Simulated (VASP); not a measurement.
These are vdW-DF-cx, VASP's PBE PAW potentials (set 64) (plane waves; VASP 6.6.1) values and carry that method's errors.

VASP ran on this input.

**INCAR**
```
AGGAC=0.0
ALGO=Normal
EDIFF=1E-6
EDIFFG=-0.01
ENCUT=520
GGA=CX
IBRION=2
ISIF=3
ISMEAR=0
LASPH=.TRUE.
LCHARG=.FALSE.
LMAXMIX=6
LREAL=.FALSE.
LUSE_VDW=.TRUE.
LWAVE=.FALSE.
NELM=100
NSW=60
PREC=Accurate
SIGMA=0.05
SYSTEM=EuS
```

KPOINTS:
```
kpoints
0
gamma
7 7 7
0 0 0
```

POSCAR:
```
EuS
1
    0.0000000000     2.9850000000     2.9850000000
    2.9850000000     0.0000000000     2.9850000000
    2.9850000000     2.9850000000     0.0000000000
Eu S
1 1
Direct
  0.0000000000   0.0000000000   0.0000000000
  0.5000000000   0.5000000000   0.5000000000
```

POTCAR, in this order: Eu_2 S (PBE.64 set). Program: vasp_std.

Output of the run:

OSZICAR:
```
       N       E                     dE             d eps       ncg     rms          rms(c)
DAV:   1     0.765641578131E+02    0.76564E+02   -0.59541E+03   456   0.111E+03
DAV:   2    -0.672747901084E+00   -0.77237E+02   -0.72897E+02   658   0.297E+02
DAV:   3    -0.715000240395E+01   -0.64773E+01   -0.62774E+01   735   0.661E+01
DAV:   4    -0.726513378358E+01   -0.11513E+00   -0.11498E+00   706   0.747E+00
DAV:   5    -0.726634131555E+01   -0.12075E-02   -0.12068E-02   711   0.766E-01    0.124E+01
DAV:   6    -0.698382928179E+01    0.28251E+00   -0.87997E-01   696   0.533E+00    0.875E+00
DAV:   7    -0.699835983627E+01   -0.14531E-01   -0.14703E-01   768   0.256E+00    0.312E+00
DAV:   8    -0.700211021051E+01   -0.37504E-02   -0.19561E-02   669   0.964E-01    0.152E-01
DAV:   9    -0.700244479225E+01   -0.33458E-03   -0.74735E-04   586   0.231E-01    0.119E-01
DAV:  10    -0.700272838711E+01   -0.28359E-03   -0.42017E-04   595   0.156E-01    0.741E-02
DAV:  11    -0.700271898625E+01    0.94009E-05   -0.80713E-05   706   0.530E-02    0.209E-02
DAV:  12    -0.700271967054E+01   -0.68428E-06   -0.45049E-06   620   0.181E-02
   1 F= -.70027197E+01 E0= -.70027197E+01  d E =-.700272E+01
       N       E                     dE             d eps       ncg     rms          rms(c)
DAV:   1    -0.773354899569E+01   -0.73083E+00   -0.13583E+01   596   0.367E+01    0.768E+00
DAV:   2    -0.720759463322E+01    0.52595E+00   -0.89172E-01   647   0.602E+00    0.281E+00
DAV:   3    -0.708075975495E+01    0.12683E+00   -0.25790E-01   675   0.429E+00    0.180E+00
DAV:   4    -0.706995671977E+01    0.10803E-01   -0.14968E-02   719   0.158E+00    0.119E+00
DAV:   5    -0.706676547604E+01    0.31912E-02   -0.10871E-02   699   0.123E+00    0.289E-01
DAV:   6    -0.706667402327E+01    0.91453E-04   -0.75555E-04   694   0.197E-01    0.383E-02
DAV:   7    -0.706667531931E+01   -0.12960E-05   -0.13921E-05   674   0.355E-02    0.181E-02
DAV:   8    -0.706667501669E+01    0.30261E-06   -0.10703E-06   337   0.897E-03
   2 F= -.70666750E+01 E0= -.70666750E+01  d E =-.639553E-01
       N       E                     dE             d eps       ncg     rms          rms(c)
DAV:   1    -0.710702254340E+01   -0.40347E-01   -0.67989E-01   628   0.813E+00    0.159E+00
DAV:   2    -0.708072331383E+01    0.26299E-01   -0.45354E-02   655   0.136E+00    0.671E-01
DAV:   3    -0.707420658386E+01    0.65167E-02   -0.13178E-02   681   0.981E-01    0.319E-01
DAV:   4    -0.707364798726E+01    0.55860E-03   -0.82456E-04   719   0.369E-01    0.223E-01
DAV:   5    -0.707354393923E+01    0.10405E-03   -0.40024E-04   702   0.236E-01    0.639E-02
DAV:   6    -0.707353580166E+01    0.81376E-05   -0.37766E-05   702   0.440E-02    0.539E-03
DAV:   7    -0.707353541999E+01    0.38167E-06   -0.48880E-07   349   0.844E-03
   3 F= -.70735354E+01 E0= -.70735354E+01  d E =-.708157E-01
```

**OUTCAR**
```
------------------------ aborting loop because EDIFF is reached ----------------------------------------
  FORCE on cell =-STRESS in cart. coord.  units (eV):
  Direction    XX          YY          ZZ          XY          YZ          ZX
  --------------------------------------------------------------------------------------
  Total        0.0038439      0.0038439      0.0038439      0.0000000      0.0000000     -0.0000000
  in kB        0.1264513      0.1264513      0.1264513      0.0000000      0.0000000     -0.0000000
  external PRESSURE =       0.1264513 kB  Pullay stress =       0.0000000 kB
  volume of cell :       48.70
      direct lattice vectors                 reciprocal lattice vectors
    -0.000000000  2.898523284  2.898523284    -0.172501633  0.172501633  0.172501633
     2.898523284 -0.000000000  2.898523284     0.172501633 -0.172501633  0.172501633
     2.898523284  2.898523284 -0.000000000     0.172501633  0.172501633 -0.172501633
  FREE ENERGIE OF THE ION-ELECTRON SYSTEM (eV)
  ---------------------------------------------------
  free  energy   TOTEN  =        -7.0735354200 eV

  energy  without entropy=       -7.0735354200  energy(sigma->0) =       -7.07353542

 reached required accuracy - stopping structural energy minimisation
```
(Selected blocks of OUTCAR.)

### CONTCAR
```
EuS
   1.00000000000000
    -0.0000000000000000    2.8985232835639958    2.8985232835639958
     2.8985232835639958   -0.0000000000000000    2.8985232835639958
     2.8985232835639958    2.8985232835639958   -0.0000000000000000
  Eu              S
     1     1
Direct
     0.0000000000000000    0.0000000000000000    0.0000000000000000
     0.5000000000000000    0.5000000000000000    0.5000000000000000
```

The 4f electrons are frozen in the core of the lanthanide potential, so 4f levels, which can set the real gap, and their magnetism are missing. Energy and stress use the plane-wave basis of the starting cell.

The compound is EuS in the rock salt structure. This run relaxes it. Symmetry was kept, so distortions that lower it aren't found.
